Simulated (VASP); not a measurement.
Calculation: PBEsol GGA, VASP's PBE PAW potentials (set 64) (plane waves; VASP).

Input for VASP

**KPOINTS_OPT**
```
k-points along high-symmetry lines
15
Line-mode
Reciprocal
  0.000000   0.000000   0.000000 ! GAMMA
  0.500000   0.500000   0.000000 ! S

  0.000000   0.000000   0.000000 ! GAMMA
  0.000000   0.000000   0.500000 ! Z

  0.000000   0.000000   0.000000 ! GAMMA
  0.500000   0.000000   0.000000 ! X

  0.000000   0.000000   0.000000 ! GAMMA
  0.000000   0.500000   0.000000 ! Y

  0.000000   0.000000   0.000000 ! GAMMA
  0.500000   0.000000   0.500000 ! U

  0.000000   0.000000   0.000000 ! GAMMA
  0.000000   0.500000   0.500000 ! T

  0.500000   0.500000   0.000000 ! S
  0.500000   0.500000   0.500000 ! R

  0.000000   0.000000   0.500000 ! Z
  0.500000   0.500000   0.500000 ! R
```

**INCAR**
```
! general
SYSTEM  = ZnS
PREC    = Accurate
ENCUT   = 400
LREAL   = .FALSE.
LASPH   = .TRUE.

! electronic loop
EDIFF   = 1E-6
NELM    = 100
ALGO    = Normal
LMAXMIX = 4

! smearing
ISMEAR  = 0
SIGMA   = 0.05

! functional
GGA     = PS

! ions
ISIF    = 2

! output
LWAVE   = .TRUE.
LCHARG  = .FALSE.
LORBIT  = 11
```

File KPOINTS:
```
Automatic mesh
0
G
  4 6 6
0 0 0
```

File POSCAR:
```
ZnS
1
    5.1892242138     0.0000000000     0.0000000000
    0.0000000000     3.6749559523     0.0000000000
    0.0000000000     0.0000000000     3.8910405931
Zn S
2 2
Direct
  0.0059179453   0.0000000000   0.0000000000
  0.5059179453   0.5000000000   0.5000000000
  0.2440820547   0.0000000000   0.5000000000
  0.7440820547   0.5000000000   0.0000000000
```

POTCAR, in this order: Zn S (PBE.64 set). Program: vasp_std.

Output of the run:

### OSZICAR
```
       N       E                     dE             d eps       ncg     rms          rms(c)
DAV:   1     0.210718891275E+03    0.21072E+03   -0.15363E+04  2112   0.168E+03
DAV:   2     0.303847288301E+01   -0.20768E+03   -0.20209E+03  2256   0.341E+02
DAV:   3    -0.155449065887E+02   -0.18583E+02   -0.18516E+02  2526   0.108E+02
DAV:   4    -0.159335645478E+02   -0.38866E+00   -0.38837E+00  2466   0.164E+01
DAV:   5    -0.159411044113E+02   -0.75399E-02   -0.75390E-02  2558   0.224E+00    0.110E+01
DAV:   6    -0.150945580967E+02    0.84655E+00   -0.22682E+00  2904   0.484E+01    0.829E+00
DAV:   7    -0.151234382677E+02   -0.28880E-01   -0.19647E+00  2166   0.850E+00    0.357E+00
DAV:   8    -0.151034873207E+02    0.19951E-01   -0.78481E-02  2914   0.380E+00    0.123E+00
DAV:   9    -0.151024716113E+02    0.10157E-02   -0.23499E-02  2860   0.234E+00    0.266E-01
DAV:  10    -0.151025626817E+02   -0.91070E-04   -0.97804E-04  2524   0.413E-01    0.175E-01
DAV:  11    -0.151026608026E+02   -0.98121E-04   -0.19768E-04  2420   0.167E-01    0.778E-02
DAV:  12    -0.151026590521E+02    0.17505E-05   -0.35774E-05  2568   0.990E-02    0.128E-02
DAV:  13    -0.151026597616E+02   -0.70947E-06   -0.16488E-06  1646   0.119E-02
   1 F= -.15102660E+02 E0= -.15102660E+02  d E =-.119796E-13
       N       E                     dE             ncg
       N       E                     dE             ncg
       N       E                     dE             ncg
```

File OUTCAR:
```
------------------------ aborting loop because EDIFF is reached ----------------------------------------
  FORCE on cell =-STRESS in cart. coord.  units (eV):
  Direction    XX          YY          ZZ          XY          YZ          ZX
  --------------------------------------------------------------------------------------
  Total        1.6411926      2.4382486     -0.1261004      0.0000000      0.0000000      0.0000000
  in kB       35.4364171     52.6463456     -2.7227444      0.0000000      0.0000000      0.0000000
  external PRESSURE =      28.4533394 kB  Pullay stress =       0.0000000 kB
  volume of cell :       74.20
      direct lattice vectors                 reciprocal lattice vectors
     5.189224214  0.000000000  0.000000000     0.192707033  0.000000000  0.000000000
     0.000000000  3.674955952  0.000000000     0.000000000  0.272112105  0.000000000
     0.000000000  0.000000000  3.891040593     0.000000000  0.000000000  0.257000660
  FREE ENERGIE OF THE ION-ELECTRON SYSTEM (eV)
  ---------------------------------------------------
  free  energy   TOTEN  =       -15.1026597616 eV

  energy  without entropy=      -15.1026597616  energy(sigma->0) =      -15.10265976

 total charge

# of ion       s       p       d       tot
------------------------------------------
    1        0.542   0.534   9.805  10.881
    2        0.542   0.534   9.805  10.881
    3        1.308   2.439   0.000   3.747
    4        1.308   2.439   0.000   3.747
--------------------------------------------------
tot          3.700   5.946  19.610  29.256
```
(Selected blocks of OUTCAR.)

The compound is ZnS in the zinc blende structure. This cell is a film held at an in-plane strain of -3 % and -3 %.
